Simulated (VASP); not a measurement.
# ZrPbO3 (Pm-3m) in VASP: single point with r2SCAN

Aim: the single point of ZrPbO3 with r2SCAN.

All numbers are computed with VASP 6.6.1; they aren't measurements. Logs are shortened: lines on timing, memory, paths and dates and some standing lists are left out, and cuts for length are marked.

## (1) The cell of the first run

It takes space group Pm-3m (No. 221, cubic). The conventional cell has a = 4.229 Å, b = 4.229 Å, c = 4.229 Å, α = 90.00°, β = 90.00°, γ = 90.00°. Zr (site symmetry m-3m) has 12 O at 2.99 Å and 8 Pb at 3.66 Å within 3.9 Å. Within 2.8 Å of Pb (site symmetry m-3m) lie 6 O at 2.11 Å. O (site symmetry 4/mmm) has 2 Pb at 2.11 Å within 2.8 Å.

## (2) Single point, r2SCAN

File POSCAR:

```
ZrPbO3
1.0
    4.2291583326      0.0000000000      0.0000000000
    0.0000000000      4.2291583326      0.0000000000
    0.0000000000      0.0000000000      4.2291583326
Zr Pb O
1 1 3
Direct
    0.0000000000      0.0000000000      0.0000000000
    0.5000000000      0.5000000000      0.5000000000
    0.5000000000      0.5000000000      0.0000000000
    0.0000000000      0.5000000000      0.5000000000
    0.5000000000      0.0000000000      0.5000000000
```

File INCAR.step1:

```
SYSTEM = ZrPbO3
PREC = Accurate
ENCUT = 660
ISMEAR = 1
SIGMA = 0.05
LREAL = .False.
LASPH = .True.
NELM = 120
NBANDS = 30
GGA = PE
ALGO = Normal
EDIFF = 1E-5
LWAVE = .True.
LCHARG = .False.
GGA_COMPAT = .False.
```

File INCAR.step2:

```
SYSTEM = ZrPbO3
PREC = Accurate
ENCUT = 660
EDIFF = 1E-6
ISMEAR = 1
SIGMA = 0.05
LREAL = .False.
LASPH = .True.
NELM = 120
ALGO = Normal
ISIF = 2
LWAVE = .False.
LCHARG = .False.
METAGGA = R2SCAN
LMIXTAU = .True.
NBANDS = 30
ISTART = 1
GGA_COMPAT = .False.
```

File KPOINTS:

```
Automatic mesh
0
Gamma
  4 4 4
  0 0 0
```

Potentials or basis: VASP PAW PBE potentials, release 64 (Zr_sv, Pb_d, O).

On the command line:

```console
$ cat potpaw_PBE.64/Zr_sv/POTCAR potpaw_PBE.64/Pb_d/POTCAR potpaw_PBE.64/O/POTCAR > POTCAR
$ cp INCAR.step1 INCAR
$ mpirun -np 1 vasp_std > vasp.out
$ cp INCAR.step2 INCAR
$ mpirun -np 1 vasp_std > vasp.out
```

OUTCAR:

```text
SYSTEM = ZrPbO3
   PREC = Accurate
   ENCUT = 660
   EDIFF = 1E-6
   ISMEAR = 1
   LREAL = .False.
   LASPH = .True.
   NELM = 120
   ISIF = 2
   METAGGA = R2SCAN
   ISTART = 1

 ion  position               nearest neighbor table
   1  0.000  0.000  0.000-   2 3.66   2 3.66   2 3.66   2 3.66   2 3.66   2 3.66   2 3.66   2 3.66

   2  0.500  0.500  0.500-   3 2.11   4 2.11   5 2.11   3 2.11   5 2.11   4 2.11   1 3.66   1 3.66
                             1 3.66   1 3.66   1 3.66   1 3.66   1 3.66   1 3.66
   3  0.500  0.500  0.000-   2 2.11   2 2.11
   4  0.000  0.500  0.500-   2 2.11   2 2.11
   5  0.500  0.000  0.500-   2 2.11   2 2.11

  LATTYP: Found a simple cubic cell.
 ALAT       =     4.2291583326

  Lattice vectors:

 A1 = (   4.2291583326,   0.0000000000,   0.0000000000)
 A2 = (   0.0000000000,   4.2291583326,   0.0000000000)
 A3 = (   0.0000000000,   0.0000000000,   4.2291583326)

Analysis of symmetry for initial positions (statically):
=====================================================================
 Subroutine PRICEL returns:
 Original cell was already a primitive cell.

 Routine SETGRP: Setting up the symmetry group for a
 simple cubic supercell.

 Subroutine GETGRP returns: Found 48 space group operations
 (whereof 48 operations were pure point group operations)
 out of a pool of 48 trial point group operations.

The static configuration has the point symmetry O_h .

Analysis of symmetry for dynamics (positions and initial velocities):
=====================================================================
 Subroutine PRICEL returns:
 Original cell was already a primitive cell.

 Routine SETGRP: Setting up the symmetry group for a
 simple cubic supercell.

 Subroutine GETGRP returns: Found 48 space group operations
 (whereof 48 operations were pure point group operations)
 out of a pool of 48 trial point group operations.

The dynamic configuration has the point symmetry O_h .

 Subroutine INISYM returns: Found 48 space group operations
 (whereof 48 operations are pure point group operations),
 and found     1 'primitive' translations

[... 79 lines left out ...]
   ISPIN  =      1    spin polarized calculation?
   LNONCOLLINEAR =      F non collinear calculations
   LSORBIT =      F    spin-orbit coupling
   LASPH  =      T    aspherical Exc in radial PAW
   ENCUT  =  660.0 eV  48.51 Ry    6.96 a.u.   8.86  8.86  8.86*2*pi/ulx,y,z
   NELM   =    120;   NELMIN=  2; NELMDL=  0     # of ELM steps
   EDIFF  = 0.1E-05   stopping-criterion for ELM
   LREAL  =      F    real-space projection
   EDIFFG = 0.1E-04   stopping-criterion for IOM
   NSW    =      0    number of steps for IOM
   IBRION =     -1    ionic relax: 0-MD 1-quasi-New 2-CG
   NFREE  =      0    steps in history (QN), initial steepest desc. (CG)
   ISIF   =      2    stress and relaxation
   ISYM   =      2    0-nonsym 1-usesym 2-fastsym
   POTIM  = 0.5000    time-step for ionic-motion
   TEBEG  =    0.0;   TEEND  =   0.0 temperature during run
   PSTRESS=    0.0 pullay stress
   NELECT =      44.0000    total number of electrons
   NUPDOWN=      -1.0000    fix difference up-down
   EMIN   =  10.00;   EMAX   =-10.00  energy-range for DOS
   EFERMI =   0.00;   METHOD = LEGACY
   ISMEAR =     1;   SIGMA  =   0.05  broadening in eV -4-tet -1-fermi 0-gaus
   EFERMI_NEDOS =   21; number of points for ismear=-14 and -15
   IALGO  =     38    algorithm
   IMIX   =      4    mixing-type and parameters
     AMIX     =   0.40;   BMIX     =  1.00
     AMIX_MAG =   1.60;   BMIX_MAG =  1.00
  volume/ion in A,a.u.               =      15.13       102.09
  Fermi-wavevector in a.u.,A,eV,Ry     =   1.366591  2.582482 25.409833  1.867570
  Thomas-Fermi vector in A             =   2.492718
   LORBIT       =      0    0 simple, 1 ext, 2 COOP (PROOUT), +10 PAW based schemes
   METAGGA = R2SCAN    functional components
   LHFCALC =     F    Hartree Fock is set to
   AEXX    =    0.0000 exact exchange contribution
   IVDW    =     0    specifies the selected vdW correction
   LEPSILON=     F    determine dielectric tensor
   LRPA    =     F    only Hartree local field effects (RPA)
 non-spin polarized calculation
 Methfessel and Paxton  Order N= 1 SIGMA  =   0.05
  energy-cutoff  :      660.00
  volume of cell :       75.64
 maximum number of plane-waves:      2945
 NGX is ok and might be reduce to    36
   NGX = 17   NGY = 17   NGZ = 17

 number of electron      44.0000017 magnetization

 Free energy of the ion-electron system (eV)
  ---------------------------------------------------
  ext. energy  EPLUGINS =         0.00000000
  ---------------------------------------------------
  free energy    TOTEN  =      -100.16061318 eV

  energy without entropy =     -100.15275844  energy(sigma->0) =     -100.15799493

 E-fermi :   7.8172     XC(G=0): -11.3316

 val. band max:        7.8133795365   @ k =   0.2500   0.2500   0.2500
 cond. band min:       7.9258041136   @ k =   0.5000   0.5000   0.2500
 fundamental gap:      0.1124245771
 Fermi energy:         7.8172482300

 k-point     1 :       0.0000    0.0000    0.0000
  band No.  band energies     occupation
      1     -45.4014      2.00000
      2     -22.6293      2.00000
      3     -22.6293      2.00000
      4     -22.6293      2.00000
      5     -13.9584      2.00000
      6     -13.7518      2.00000
[... 319 lines left out ...]
     29      14.0497      0.00000
     30      14.0497      0.00000

------------------------ aborting loop because EDIFF is reached ----------------------------------------

  FORCE on cell =-STRESS in cart. coord.  units (eV):
  Direction    XX          YY          ZZ          XY          YZ          ZX
  --------------------------------------------------------------------------------------
  -------------------------------------------------------------------------------------
  Total       -0.2849697     -0.2849697     -0.2849697     -0.0000000     -0.0000000     -0.0000000
  in kB       -6.0359756     -6.0359756     -6.0359756     -0.0000000     -0.0000000     -0.0000000
  external PRESSURE =      -6.0359756 kB  Pullay stress =       0.0000000 kB

 VOLUME and BASIS-vectors are now :
 -----------------------------------------------------------------------------
  energy-cutoff  :      660.00
  volume of cell :       75.64
      direct lattice vectors                 reciprocal lattice vectors
     4.229158333  0.000000000  0.000000000     0.236453668  0.000000000  0.000000000
     0.000000000  4.229158333  0.000000000     0.000000000  0.236453668  0.000000000
     0.000000000  0.000000000  4.229158333     0.000000000  0.000000000  0.236453668

 POSITION                                       TOTAL-FORCE (eV/Angst)
 -----------------------------------------------------------------------------------
      0.00000      0.00000      0.00000         0.000000      0.000000      0.000000
      2.11458      2.11458      2.11458         0.000000      0.000000      0.000000
      2.11458      2.11458      0.00000         0.000000      0.000000      0.000000
      0.00000      2.11458      2.11458         0.000000      0.000000      0.000000
      2.11458      0.00000      2.11458         0.000000      0.000000      0.000000
 -----------------------------------------------------------------------------------
    total drift:                                0.000000      0.000000      0.000000

  FREE ENERGIE OF THE ION-ELECTRON SYSTEM (eV)
  ---------------------------------------------------
  free  energy   TOTEN  =      -100.1606131834 eV

  energy  without entropy=     -100.1527584379  energy(sigma->0) =     -100.15799493
```

Run time: 2.4 min. Hardware: 1 thread of Intel Xeon 8481C, shared host; peak memory 0.23 GiB.

Results:

```
Free energy            : -100.1606 eV
Pressure               : -0.6 GPa
Band gap on the k mesh : zero (bands 22 and 23 overlap by 1.24 eV)
```

Caveat: the k points lie up to 0.37 Å⁻¹ apart, too coarse for converged energies and pressures of a metal; the PAW data sets were made with another functional, which shifts forces and pressure a little; spin-orbit coupling is left out, which moves the levels of the heavy elements.

The gap in the log of VASP goes by the Fermi energy; the results here count the filled bands.